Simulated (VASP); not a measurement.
# LaP (CsCl type) (Pm-3m) in VASP: further runs, part 3 of 3

VASP 6.6.1. The steps go on from the part before.

### 6 Single point, PBE (13.27 Å³/atom)

This run uses another cell than the first one, of 13.27 Å³/atom.

Input file INCAR:

```
SYSTEM = LaP
ALGO     = Normal         ! electronic algorithm
EDIFF    = 1E-6           ! SCF threshold, eV
ENCUT    = 500            ! plane-wave cutoff, eV
GGA      = PE             ! functional
GGA_COMPAT= .FALSE.      
ISIF     = 2              ! what is computed and relaxed
ISMEAR   = -1             ! smearing method
LASPH    = .TRUE.         ! aspherical terms in the spheres
LCHARG   = .TRUE.         ! write CHGCAR
LELF     = .TRUE.         ! ELF
LMAXMIX  = 6              ! l up to which the mixer works
LREAL    = .FALSE.        ! projectors in reciprocal space
LVHAR    = .TRUE.       
LWAVE    = .FALSE.        ! write WAVECAR
NBANDS   = 15             ! bands
NELM     = 200            ! most SCF steps
PREC     = Accurate       ! precision mode
SIGMA    = 0.08           ! smearing width, eV
```

Input file KPOINTS:

```
k-points
0
G
  11 11 11
  0 0 0
```

Input file POSCAR:

```
LaP
1.0
    2.9832156280      0.0000000000      0.0000000000
    0.0000000000      2.9832156280      0.0000000000
    0.0000000000      0.0000000000      2.9832156280
La P
1 1
Direct
    0.0000000000      0.0000000000      0.0000000000
    0.5000000000      0.5000000000      0.5000000000
```

Potentials or basis: VASP PAW PBE potentials, release 64 (La, P).

Launch:

```console
$ cat potpaw_PBE.64/La/POTCAR potpaw_PBE.64/P/POTCAR > POTCAR
$ mpirun -np 1 vasp_std > vasp.out
```

OUTCAR:

```text
SYSTEM = LaP
   EDIFF = 1E-6
   ENCUT = 500
   GGA = PE
   ISIF = 2
   ISMEAR = -1
   LASPH = .TRUE.
   LREAL = .FALSE.
   NELM = 200
   PREC = Accurate

 ion  position               nearest neighbor table
   1  0.000  0.000  0.000-   2 2.58   2 2.58   2 2.58   2 2.58   2 2.58   2 2.58   2 2.58   2 2.58

   2  0.500  0.500  0.500-   1 2.58   1 2.58   1 2.58   1 2.58   1 2.58   1 2.58   1 2.58   1 2.58

  LATTYP: Found a simple cubic cell.
 ALAT       =     2.9832156280

  Lattice vectors:

 A1 = (   2.9832156280,   0.0000000000,   0.0000000000)
 A2 = (   0.0000000000,   2.9832156280,   0.0000000000)
 A3 = (   0.0000000000,   0.0000000000,   2.9832156280)

Analysis of symmetry for initial positions (statically):
=====================================================================
 Subroutine PRICEL returns:
 Original cell was already a primitive cell.

 Routine SETGRP: Setting up the symmetry group for a
 simple cubic supercell.

 Subroutine GETGRP returns: Found 48 space group operations
 (whereof 48 operations were pure point group operations)
 out of a pool of 48 trial point group operations.

[... 176 lines left out ...]
      6      13.7679      2.00000
      7      13.7679      2.00000
      8      18.4695      0.00000
      9      18.4695      0.00000
     10      18.4695      0.00000
     11      20.8572      0.00000
     12      20.8572      0.00000
     13      20.8572      0.00000
     14      21.9460      0.00000
[... 401 lines left out ...]
      2      -1.0328      2.00000
      3       2.3294      2.00000
      4       2.5865      2.00000
      5       8.7739      2.00000
      6      14.0947      2.00000
      7      14.7805      2.00000
      8      16.3578      1.99614
      9      16.9487      0.48525
     10      18.9127      0.00000
     11      20.1968      0.00000
     12      20.3746      0.00000
     13      20.9520      0.00000
     14      21.3382      0.00000
     15      22.3816      0.00000

 [... further k-points ...]

------------------------ aborting loop because EDIFF is reached ----------------------------------------

  FORCE on cell =-STRESS in cart. coord.  units (eV):
  Direction    XX          YY          ZZ          XY          YZ          ZX
  --------------------------------------------------------------------------------------
  -------------------------------------------------------------------------------------
  Total       21.2666354     21.2666354     21.2666354     -0.0000000     -0.0000000     -0.0000000
  in kB     1283.3804864   1283.3804864   1283.3804864     -0.0000000     -0.0000000     -0.0000000
  external PRESSURE =    1283.3804864 kB  Pullay stress =       0.0000000 kB

 VOLUME and BASIS-vectors are now :
 -----------------------------------------------------------------------------
  energy-cutoff  :      500.00
  volume of cell :       26.55
      direct lattice vectors                 reciprocal lattice vectors
     2.983215628  0.000000000  0.000000000     0.335208756  0.000000000  0.000000000
     0.000000000  2.983215628  0.000000000     0.000000000  0.335208756  0.000000000
     0.000000000  0.000000000  2.983215628     0.000000000  0.000000000  0.335208756

 POSITION                                       TOTAL-FORCE (eV/Angst)
 -----------------------------------------------------------------------------------
      0.00000      0.00000      0.00000         0.000000      0.000000      0.000000
      1.49161      1.49161      1.49161         0.000000      0.000000      0.000000
 -----------------------------------------------------------------------------------
    total drift:                               -0.000000      0.000000      0.000000

  FREE ENERGIE OF THE ION-ELECTRON SYSTEM (eV)
  ---------------------------------------------------
  free  energy   TOTEN  =        -7.1434239065 eV

  energy  without entropy=       -7.1139433321  energy(sigma->0) =       -7.12868362
```

It took 34 s on 1 thread of Intel Xeon 8259CL, shared host; peak memory 0.17 GiB.

What came out:

```
Free energy            : -7.1434 eV
Pressure               : 128.3 GPa
Band gap on the k mesh : zero (bands 8 and 9 overlap by 2.95 eV)
```

Levels at points of the mesh, in eV from the Fermi level:
| k point | band 4 | band 5 | band 6 | band 7 | band 8 | band 9 | band 10 | band 11 | band 12 | band 13 |
| --- | --- | --- | --- | --- | --- | --- | --- | --- | --- | --- |
| (0.00, 0.00, 0.00) | -14.30 | -11.17 | -3.09 | -3.09 | 1.61 | 1.61 | 1.61 | 4.00 | 4.00 | 4.00 |

Caveat: the cell stands under pressure; spin-orbit coupling is left out, which moves the levels of the heavy elements.

### 7 Overview

| cell | gap on the mesh (eV) | pressure (GPa) |
| --- | --- | --- |
| a = 2.683 Å, 2 atoms | none | 331.6 |
| a = 2.790 Å, 2 atoms | none | 236.5 |
| a = 2.983 Å, 2 atoms | none | 128.3 |

Alike in all rows: task single point; level PBE; potentials or basis VASP PAW PBE potentials, release 64 (La, P); no spin polarisation; k mesh 11 × 11 × 11; cutoff (eV) 500; smearing fermi-dirac 0.08 eV.

Caveats: the cell stands under pressure; spin-orbit coupling is left out, which moves the levels of the heavy elements.

Absolute energies hang on the potentials; compare differences alone.
